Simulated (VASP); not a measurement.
VASP runs on CuCl (space group F-43m) share one base input (PBEsol GGA, plane waves, VASP's PBE PAW potentials (set 64)) and change the settings named in each case.

### KPOINTS
```
Automatic mesh
0
Gamma
  7 7 7
```

INCAR:
```
ALGO = Normal
EDIFF = 1E-6
ENCUT = 300
GGA = PS
ISIF = 2
ISMEAR = -1
LASPH = .True.
LCHARG = .False.
LMAXMIX = 4
LREAL = .False.
LWAVE = .False.
NELM = 100
PREC = Accurate
SIGMA = 0.02
SYSTEM = CuCl
```

POSCAR:
```
CuCl
1
    0.0000000000     2.7050000000     2.7050000000
    2.7050000000     0.0000000000     2.7050000000
    2.7050000000     2.7050000000     0.0000000000
Cu Cl
1 1
Direct
  0.0000000000   0.0000000000   0.0000000000
  0.2500000000   0.2500000000   0.2500000000
```

POTCAR, in this order: Cu Cl (PBE.64 set). Program: vasp_std.

```
change                                                                 E(σ→0) (eV/atom)  pressure (GPa)
---------------------------------------------------------------------  ----------------  --------------
base run                                                                        -3.5151           -4.31
GGA removed, POTCAR Cu Cl (LDA.64 set)                                          -3.8568           -7.12
KPOINTS 6×6×6 Γ-centred mesh                                                    -3.5148           -4.29
LDAU = .TRUE., LDAUJ = 0 0, LDAUL = 2 -1, LDAUTYPE = 2, LDAUU = 1.0 0           -3.3776      (withheld)
```

Problem. Complete the blanks.

Solution. 
- LDAU = .TRUE., LDAUJ = 0 0, LDAUL = 2 -1, LDAUTYPE = 2, LDAUU = 1.0 0, pressure (GPa): -4.09

Energies of different potentials or functionals have different zeros.  At 300 eV the pressure can carry a Pulay error.

Left out are runs that ran out of time, are held back, or changed the cell or the kind of run, fixed moments of cells without a moment, rows past the twelfth, gaps on odd meshes, pressures of charged cells and columns that move by less than the noise.

The structure is a typed CuCl crystal. The cell was not relaxed at this level.
